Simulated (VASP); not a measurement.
# SrAl2H2 (P1) in VASP: single point with PBE

Aim: the single point of SrAl2H2 with PBE.

Program: VASP 6.6.1. These are calculated values, not measurements. Logs are shortened: lines on timing, memory, paths and dates and some standing lists are left out, and cuts for length are marked.

**1. The cell of the first run**

The typed cell holds 5 atoms: a = 4.446 Å, b = 4.539 Å, c = 4.751 Å, α = 89.47°, β = 89.82°, γ = 60.32°.

**2. Single point, PBE**

INCAR reads:

```
SYSTEM = SrAl2H2
  PREC = Accurate
  ENCUT = 400
  EDIFF = 1E-6
  ISMEAR = 1
  SIGMA = 0.15
  LREAL = .FALSE.
  LASPH = .TRUE.
  NELM = 120
  ALGO = Normal
  ISIF = 2
  LWAVE = .FALSE.
  LCHARG = .FALSE.
  GGA = PE
  NBANDS = 17
  GGA_COMPAT = .FALSE.
```

KPOINTS reads:

```
regular mesh
0
G
  4 4 3
  0 0 0
```

POSCAR reads:

```
SrAl2H2
1.0
    2.2109930000      3.8573590000      0.0071510000
   -2.3040330000      3.9110770000      0.0210100000
   -0.0144600000      0.0169630000      4.7510590000
H Al Sr
2 2 1
Direct
    0.3611148884      0.3862950825      0.1100880052
    0.6574245352      0.7194946134      0.9288874702
    0.3254355322      0.3289434422      0.4662612501
    0.7030095329      0.6932175375      0.5691613761
    0.0285204427      0.0130458861      0.0094292570
```

Potentials or basis: VASP PAW PBE potentials, release 64 (H, Al, Sr_sv).

Run with:

```
> cat potpaw_PBE.64/H/POTCAR potpaw_PBE.64/Al/POTCAR potpaw_PBE.64/Sr_sv/POTCAR > POTCAR
> mpirun -np 1 vasp_std > vasp.out
```

OUTCAR:

```text
SYSTEM = SrAl2H2
   PREC = Accurate
   ENCUT = 400
   EDIFF = 1E-6
   ISMEAR = 1
   LREAL = .FALSE.
   LASPH = .TRUE.
   NELM = 120
   ISIF = 2
   GGA = PE

 ion  position               nearest neighbor table
   1  0.361  0.386  0.110-   3 1.73   5 2.51   5 2.63   5 2.79
   2  0.657  0.719  0.929-   4 1.72   5 2.46   5 2.61   5 2.81
   3  0.325  0.329  0.466-   1 1.73   4 2.47   4 2.56   4 2.93   5 3.23   5 3.45   5 3.48   5 3.50
                             5 3.75   5 3.76
   4  0.703  0.693  0.569-   2 1.72   3 2.47   3 2.56   3 2.93   5 3.28   5 3.34   5 3.39   5 3.64
                             5 3.72   5 3.80
   5  0.029  0.013  0.009-   2 2.46   1 2.51   2 2.61   1 2.63   1 2.79   2 2.81   3 3.23   4 3.28
                             4 3.34   4 3.39   3 3.45   3 3.48   3 3.50   4 3.64   4 3.72   3 3.75

  LATTYP: Found a triclinic cell.
 ALAT       =     7.7690441735
 B/A-ratio  =     0.5722833821
 C/A-ratio  =     0.6115438631
 COS(alpha) =     0.0031924158
 COS(beta)  =     0.0072312216
 COS(gamma) =     0.8615661172

  Lattice vectors:

 A1 = (   0.0930400000,  -7.7684360000,  -0.0281610000)
 A2 = (  -2.2109930000,  -3.8573590000,  -0.0071510000)
 A3 = (   0.0144600000,  -0.0169630000,  -4.7510590000)

Analysis of symmetry for initial positions (statically):
=====================================================================
 Subroutine PRICEL returns:
 Original cell was already a primitive cell.

 Routine SETGRP: Setting up the symmetry group for a
 triclinic supercell.

 Subroutine GETGRP returns: Found  1 space group operations
 (whereof  1 operations were pure point group operations)
 out of a pool of  2 trial point group operations.

The static configuration has the point symmetry C_1 .

Analysis of symmetry for dynamics (positions and initial velocities):
=====================================================================
 Subroutine PRICEL returns:
 Original cell was already a primitive cell.

 Routine SETGRP: Setting up the symmetry group for a
 triclinic supercell.

 Subroutine GETGRP returns: Found  1 space group operations
 (whereof  1 operations were pure point group operations)
 out of a pool of  2 trial point group operations.

The dynamic configuration has the point symmetry C_1 .

 Subroutine INISYM returns: Found  1 space group operations
 (whereof  1 operations are pure point group operations),
 and found     1 'primitive' translations

----------------------------------------------------------------------------------------

                                     Primitive cell

  volume of cell :      83.3073

  direct lattice vectors                    reciprocal lattice vectors
     2.210993000  3.857359000  0.007151000     0.223046616  0.131396635  0.000209716
    -2.304033000  3.911077000  0.021010000    -0.219985871  0.126095400 -0.001119740
    -0.014460000  0.016963000  4.751059000     0.000637099 -0.000755386  0.210484026

  length of vectors
     4.446094875  4.539331755  4.751111286     0.258872387  0.253564759  0.210486346

  position of ions in fractional coordinates (direct lattice)
     0.361114888  0.386295082  0.110088005
     0.657424535  0.719494613  0.928887470
     0.325435532  0.328943442  0.466261250
     0.703009533  0.693217537  0.569161376
     0.028520443  0.013045886  0.009429257

  ion indices of the primitive-cell ions
   primitive index   ion index
                 1           1
                 2           2
                 3           3
                 4           4
                 5           5

----------------------------------------------------------------------------------------

 KPOINTS: regular mesh

Automatic generation of k-mesh.
 Grid dimensions read from file:
 generate k-points for:    4    4    3

 Generating k-lattice:

  Cartesian coordinates                     Fractional coordinates (reciprocal lattice)
     0.055761654  0.032849159  0.000052429     0.250000000 -0.000000000  0.000000000
    -0.054996468  0.031523850 -0.000279935     0.000000000  0.250000000  0.000000000
     0.000212366 -0.000251795  0.070161342     0.000000000  0.000000000  0.333333333

  Length of vectors
     0.064718097  0.063391190  0.070162115

  Shift w.r.t. Gamma in fractional coordinates (k-lattice)
     0.000000000  0.000000000  0.000000000

 Subroutine IBZKPT returns following result:
 ===========================================

 Found     26 irreducible k-points:

 Following reciprocal coordinates:
            Coordinates               Weight
  0.000000  0.000000  0.000000      1.000000
  0.250000 -0.000000  0.000000      2.000000
  0.500000 -0.000000  0.000000      1.000000
  0.000000  0.250000  0.000000      2.000000
  0.250000  0.250000  0.000000      2.000000
  0.500000  0.250000 -0.000000      2.000000
[... 16 lines left out ...]
 -0.000000 -0.250000  0.333333      2.000000
  0.250000 -0.250000  0.333333      2.000000
 [... further k-points ...]
   k-points           NKPTS =     26   k-points in BZ     NKDIM =     26   number of bands    NBANDS=     17
   number of dos      NEDOS =    301   number of ions     NIONS =      5
   total plane-waves  NPLWV =  28800
   dimension x,y,z NGX =    30 NGY =   30 NGZ =   32
   dimension x,y,z NGXF=    60 NGYF=   60 NGZF=   64
   ions per type =               2   2   1
   NGX,Y,Z   is equivalent  to a cutoff of  11.22, 10.99, 11.20 a.u.
   NGXF,Y,Z  is equivalent  to a cutoff of  22.43, 21.97, 22.39 a.u.
 SYSTEM =  SrAl2H2
   PREC   = accura    normal or accurate (medium, high low for compatibility)
   ISTART =      0    job   : 0-new  1-cont  2-samecut
   ICHARG =      2    charge: 1-file 2-atom 10-const
   ISPIN  =      1    spin polarized calculation?
   LNONCOLLINEAR =      F non collinear calculations
   LSORBIT =      F    spin-orbit coupling
   LASPH  =      T    aspherical Exc in radial PAW
   ENCUT  =  400.0 eV  29.40 Ry    5.42 a.u.   7.25  7.40  7.75*2*pi/ulx,y,z
   NELM   =    120;   NELMIN=  2; NELMDL= -5     # of ELM steps
   EDIFF  = 0.1E-05   stopping-criterion for ELM
   LREAL  =      F    real-space projection
   EDIFFG = 0.1E-04   stopping-criterion for IOM
   NSW    =      0    number of steps for IOM
   IBRION =     -1    ionic relax: 0-MD 1-quasi-New 2-CG
   NFREE  =      0    steps in history (QN), initial steepest desc. (CG)
   ISIF   =      2    stress and relaxation
   ISYM   =      2    0-nonsym 1-usesym 2-fastsym
   POTIM  = 0.5000    time-step for ionic-motion
   TEBEG  =    0.0;   TEEND  =   0.0 temperature during run
   PSTRESS=    0.0 pullay stress
   NELECT =      18.0000    total number of electrons
   NUPDOWN=      -1.0000    fix difference up-down
   EMIN   =  10.00;   EMAX   =-10.00  energy-range for DOS
   EFERMI =   0.00;   METHOD = LEGACY
   ISMEAR =     1;   SIGMA  =   0.15  broadening in eV -4-tet -1-fermi 0-gaus
   EFERMI_NEDOS =   21; number of points for ismear=-14 and -15
   IALGO  =     38    algorithm
   IMIX   =      4    mixing-type and parameters
     AMIX     =   0.40;   BMIX     =  1.00
     AMIX_MAG =   1.60;   BMIX_MAG =  1.00
  volume/ion in A,a.u.               =      16.66       112.44
  Fermi-wavevector in a.u.,A,eV,Ry     =   0.982362  1.856394 13.130090  0.965034
  Thomas-Fermi vector in A             =   2.113438
   LORBIT       =      0    0 simple, 1 ext, 2 COOP (PROOUT), +10 PAW based schemes
   GGA     = PE    functional components
   LHFCALC =     F    Hartree Fock is set to
   AEXX    =    0.0000 exact exchange contribution
   IVDW    =     0    specifies the selected vdW correction
   LEPSILON=     F    determine dielectric tensor
   LRPA    =     F    only Hartree local field effects (RPA)
 non-spin polarized calculation
 Methfessel and Paxton  Order N= 1 SIGMA  =   0.15
  energy-cutoff  :      400.00
  volume of cell :       83.31
 maximum number of plane-waves:      1532
 NGX is ok and might be reduce to    30
   NGX = 15   NGY = 15   NGZ = 15

 number of electron      17.9999999 magnetization

 Free energy of the ion-electron system (eV)
  ---------------------------------------------------
  ext. energy  EPLUGINS =         0.00000000
  ---------------------------------------------------
  free energy    TOTEN  =       -17.01116092 eV

  energy without entropy =      -17.00928284  energy(sigma->0) =      -17.01053489

 E-fermi :   4.1006     XC(G=0):  -9.0859

 val. band max:        4.0997907635   @ k =   0.0000   0.0000   0.0000
 cond. band min:       4.4652873397   @ k =   0.2500   0.2500   0.0000
 fundamental gap:      0.3654965762
 Fermi energy:         4.1005615326

 k-point     1 :       0.0000    0.0000    0.0000
  band No.  band energies     occupation
      1     -31.5756      2.00000
      2     -13.6258      2.00000
      3     -13.5864      2.00000
      4     -13.5512      2.00000
      5      -4.6507      2.00000
      6      -0.1456      2.00000
[... 9 lines left out ...]
     16       8.3582      0.00000
     17       8.7757      0.00000

 k-point     2 :       0.2500   -0.0000    0.0000
  band No.  band energies     occupation
      1     -31.5723      2.00000
      2     -13.6408      2.00000
      3     -13.6148      2.00000
      4     -13.5951      2.00000
      5      -4.0141      2.00000
      6      -0.9829      2.00000
[... 9 lines left out ...]
     16       9.3656      0.00000
     17       9.9127      0.00000

 k-point     3 :       0.5000   -0.0000    0.0000
  band No.  band energies     occupation
      1     -31.5691      2.00000
      2     -13.7179      2.00000
      3     -13.6138      2.00000
      4     -13.6029      2.00000
      5      -2.6678      2.00000
      6      -2.3428      2.00000
[... 392 lines left out ...]
 k-point    23 :      -0.0000   -0.2500    0.3333
  band No.  band energies     occupation
      1     -31.5718      2.00000
      2     -13.6574      2.00000
      3     -13.6399      2.00000
      4     -13.5747      2.00000
      5      -3.4391      2.00000
      6      -1.6632      2.00000
[... 9 lines left out ...]
     16       9.4715      0.00000
     17       9.7464      0.00000

 k-point    24 :       0.2500   -0.2500    0.3333
  band No.  band energies     occupation
      1     -31.5686      2.00000
      2     -13.6688      2.00000
      3     -13.6467      2.00000
      4     -13.6342      2.00000
      5      -2.5467      2.00000
      6      -1.7472      2.00000
[... 9 lines left out ...]
     16       9.9085      0.00000
     17      10.1097      0.00000

 [... further k-points ...]

------------------------ aborting loop because EDIFF is reached ----------------------------------------

  FORCE on cell =-STRESS in cart. coord.  units (eV):
  Direction    XX          YY          ZZ          XY          YZ          ZX
  --------------------------------------------------------------------------------------
  -------------------------------------------------------------------------------------
  Total        1.6980429      0.0447592     -0.0185930      0.6858897      0.1686340     -0.0248678
  in kB       32.6570092      0.8608152     -0.3575832     13.1911312      3.2431944     -0.4782609
  external PRESSURE =      11.0534137 kB  Pullay stress =       0.0000000 kB

 VOLUME and BASIS-vectors are now :
 -----------------------------------------------------------------------------
  energy-cutoff  :      400.00
  volume of cell :       83.31
      direct lattice vectors                 reciprocal lattice vectors
     2.210993000  3.857359000  0.007151000     0.223046616  0.131396635  0.000209716
    -2.304033000  3.911077000  0.021010000    -0.219985871  0.126095400 -0.001119740
    -0.014460000  0.016963000  4.751059000     0.000637099 -0.000755386  0.210484026

 POSITION                                       TOTAL-FORCE (eV/Angst)
 -----------------------------------------------------------------------------------
     -0.09321      2.90565      0.53373         0.068242     -0.329199      0.159804
     -0.21761      5.36568      4.43302         0.264746      0.130307     -0.119174
     -0.04510      2.54975      2.22447         0.420932      1.528725      0.099547
     -0.05108      5.43264      2.72371        -0.535492     -1.173854     -0.230975
      0.03286      0.16120      0.04528        -0.218428     -0.155979      0.090798
 -----------------------------------------------------------------------------------
    total drift:                                0.000002     -0.000022     -0.000000

  FREE ENERGIE OF THE ION-ELECTRON SYSTEM (eV)
  ---------------------------------------------------
  free  energy   TOTEN  =       -17.0111609173 eV

  energy  without entropy=      -17.0092828375  energy(sigma->0) =      -17.01053489
```

Wall time 18 s (1 thread of Intel Xeon 8481C, shared host); peak memory 0.18 GiB.

Results:

```
Free energy            : -17.0112 eV
Pressure               : 1.1 GPa
Largest force          : 1.589 eV/Å
Band gap on the k mesh : zero (bands 9 and 10 overlap by 0.89 eV)
```

Forces on the atoms (eV/Å):
```
H    0.068 -0.329  0.160
H    0.265  0.130 -0.119
Al   0.421  1.529  0.100
Al  -0.535 -1.174 -0.231
Sr  -0.218 -0.156  0.091
```

Caveat: the k points lie up to 0.44 Å⁻¹ apart, too coarse for converged energies and pressures of a metal; forces of over 1 eV/Å act on the atoms, so gaps and moduli don't describe the material at rest.

The gap in the log of VASP goes by the Fermi energy; the results here count the filled bands.